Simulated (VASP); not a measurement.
Given:

```xyz
1
Lattice="-2.4177 2.4177 2.4177 2.4177 -2.4177 2.4177 2.4177 2.4177 -2.4177" Properties=species:S:1:pos:R:3 pbc="T T T"
Ba     0.0000     0.0000     0.0000
```

These are vdW-DF-cx, VASP's PBE PAW potentials (set 64) (plane waves; VASP 6.6.1) values and carry that method's errors. Run with 520 eV cut-off, 11×11×11 Γ-centred mesh, first-order Methfessel-Paxton smearing of 0.10 eV, potentials Ba_sv.

Task: The job: Ba (bcc), 1 atom, vdW-DF-cx, static run, 520 eV, 11×11×11 Γ-centred mesh. Roughly how much core time does it take on a busy server core?

Result: About 30 core-seconds (one run on a shared machine, a rough figure). It had 56 irreducible k-points, 9 bands, up to 1536 plane waves and 12 electronic steps.

The compound is Ba in the bcc structure. This cell is one point of a volume scan, at 0.97 of the reference volume.
